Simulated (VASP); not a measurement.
An input for Quantum ESPRESSO's pw.x (written as the equivalent of a VASP run, and not itself run):

```
&CONTROL
  calculation = 'scf'
  pseudo_dir = './pseudo'
  outdir = './out'
  tprnfor = .true.
  tstress = .true.
/
&SYSTEM
  ibrav = 0
  nat = 5
  ntyp = 3
  ecutwfc = 84
  occupations = 'smearing'
  smearing = 'fermi-dirac'
  degauss = 0.003675
  input_dft = 'pbe'
/
&ELECTRONS
  conv_thr = 7.3e-08
  electron_maxstep = 100
/
ATOMIC_SPECIES
  Ti 47.867 Ti.upf
  Pb 207.200 Pb.upf
  O 15.999 O.upf
CELL_PARAMETERS angstrom
     3.9000000    0.0000000    0.0000000
     0.0000000    3.9000000    0.0000000
     0.0000000    0.0000000    4.1500000
ATOMIC_POSITIONS crystal
  Ti   0.5000000  0.5000000  0.5380000
  Pb   0.0000000  0.0000000  0.0000000
  O    0.5000000  0.5000000  0.1120000
  O    0.0000000  0.5000000  0.6120000
  O    0.5000000  0.0000000  0.6120000
K_POINTS automatic
  5 5 4 0 0 0
```

Task: Translate this input to VASP (INCAR, KPOINTS, POSCAR, choice of POTCAR).

Result: One answer among several that fit: 
**INCAR**
```
! general
SYSTEM =PbTiO3
PREC   =Accurate
ENCUT  =400   ! plane-wave cut-off (eV)
LREAL  =.False.   ! projection in real space or not
LASPH  =.True.

! electronic loop
EDIFF  =1E-6   ! SCF stop (eV)
NELM   =100
ALGO   =Normal   ! blocked Davidson
LMAXMIX=4   ! l cut-off of mixed one-centre charges

! smearing
ISMEAR =-1
SIGMA  =0.05

! functional
GGA    =PE   ! PBE

! ions
ISIF   =2

! output
LWAVE  =.False.
LCHARG =.False.
```

File POSCAR:
```
PbTiO3
1.0
  3.9000000000   0.0000000000   0.0000000000
  0.0000000000   3.9000000000   0.0000000000
  0.0000000000   0.0000000000   4.1500000000
Ti Pb O
1 1 3
Cartesian
  1.9500000000   1.9500000000   2.2327000000
  0.0000000000   0.0000000000   0.0000000000
  1.9500000000   1.9500000000   0.4648000000
  0.0000000000   1.9500000000   2.5398000000
  1.9500000000   0.0000000000   2.5398000000
```

File KPOINTS:
```
Automatic mesh
0
G
 5 5 4
```

POTCAR, in this order: Ti_sv Pb_d O (PBE.64 set). Program: vasp_std.

The two are equivalent in intent, not identical: the potentials are each code's own (VASP's PAW set, PseudoDojo norm-conserving files in pw.x), so ENCUT and ecutwfc are chosen apart and not converted; conv_thr bounds pw.x's estimated SCF error, while EDIFF bounds the energy change between steps.

The structure is a typed PbTiO3 crystal (P4mm). The cell was not relaxed at this level.
